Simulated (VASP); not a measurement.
Here is the system:

```
Eu
1.0
   -2.22764     2.22764     2.22764
    2.22764    -2.22764     2.22764
    2.22764     2.22764    -2.22764
Eu
1
Direct
  0.00000   0.00000   0.00000
```

Computed with PBE GGA, VASP's PBE PAW potentials (set 64) (plane waves; VASP 6.6.1). Settings: 480 eV cut-off, 10×10×10 Γ-centred mesh, first-order Methfessel-Paxton smearing of 0.10 eV, potentials Eu_2.

The 4f electrons are frozen in the core of the lanthanide potential, so the 4f levels and their magnetism are missing.

Each row applies one change to this cell, which was relaxed at other settings and keeps the small stress of the first row; at a fixed cut-off the stress holds a Pulay part, so it need not integrate to ΔE exactly. Stress is in GPa, positive when the cell is compressed.

```json
[
 {"change": "none", "ΔE (meV/atom)": "0.0", "σxx": "0.00", "σyy": "0.00", "σzz": "0.00", "largest shear component, with its sign (GPa)": "0.00", "largest force (eV/Å)": "0.000"},
 {"change": "uniaxial strain of +0.5 % along y", "ΔE (meV/atom)": "0.1", "σxx": "-0.05", "σyy": "-0.09", "σzz": "-0.05", "largest shear component, with its sign (GPa)": "0.00", "largest force (eV/Å)": "0.000"},
 {"change": "uniaxial strain of +1.5 % along x", "ΔE (meV/atom)": "0.6", "σxx": "-0.26", "σyy": "-0.14", "σzz": "-0.14", "largest shear component, with its sign (GPa)": "0.00", "largest force (eV/Å)": "0.000"},
 {"change": "uniaxial strain of -1.0 % along y", "ΔE (meV/atom)": "0.3", "σxx": "0.11", "σyy": "0.20", "σzz": "0.11", "largest shear component, with its sign (GPa)": "0.00", "largest force (eV/Å)": "0.000"},
 {"change": "isotropic strain of +3.0 %", "ΔE (meV/atom)": "___", "σxx": "___", "σyy": "___", "σzz": "___", "largest shear component, with its sign (GPa)": "___", "largest force (eV/Å)": "___"},
 {"change": "uniaxial strain of +1.5 % along z", "ΔE (meV/atom)": "0.6", "σxx": "-0.14", "σyy": "-0.14", "σzz": "-0.26", "largest shear component, with its sign (GPa)": "0.00", "largest force (eV/Å)": "0.000"}
]
```

Fill in the missing entries.

- isotropic strain of +3.0 %, ΔE (meV/atom): 13.5
- isotropic strain of +3.0 %, σxx: -0.99
- isotropic strain of +3.0 %, σyy: -0.99
- isotropic strain of +3.0 %, σzz: -0.99
- isotropic strain of +3.0 %, largest shear component, with its sign (GPa): 0.00
- isotropic strain of +3.0 %, largest force (eV/Å): 0.000

Failed runs are left out, and for metals the shear rows, which the mesh's noise covers.

The compound is Eu in the bcc structure.
